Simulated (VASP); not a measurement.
Input:

```
CELL_PARAMETERS angstrom
      3.73414     0.00000     0.00000
      0.00000     3.73414     0.00000
      0.00000     0.00000     6.16251
ATOMIC_POSITIONS crystal
  Bi 0.00000 0.50000 0.78941
  Bi 0.50000 0.00000 0.21059
  O  0.00000 0.00000 0.00000
  O  0.50000 0.50000 0.00000
  F  0.50000 0.00000 0.64985
  F  0.00000 0.50000 0.35015
```

Calculation: PBEsol GGA with spin-orbit coupling, VASP's PBE PAW potentials (set 64) (plane waves; VASP). Run with 520 eV cut-off, 6×6×4 Γ-centred mesh, Gaussian smearing of 0.050 eV, potentials Bi_d O F.

Question: What does the run give for the energy per atom (σ→0), largest force, band gap (over mesh and band path) with the smallest direct gap where there is one?

Answer: 
| Quantity | Value |
|---|---|
| band gap (over mesh and band path) | 2.83 eV |
| smallest direct gap (over mesh and band path) | 2.83 eV |
| energy per atom (σ→0) | -5.827 eV/atom |
| largest force | 0.119 eV/Å |

Total energies compare only between runs with the same potentials, cut-off and functional.

The structure comes from a computed database's BiOF entry (P4/nmm); how it stands against other phases isn't given here. It was relaxed first.
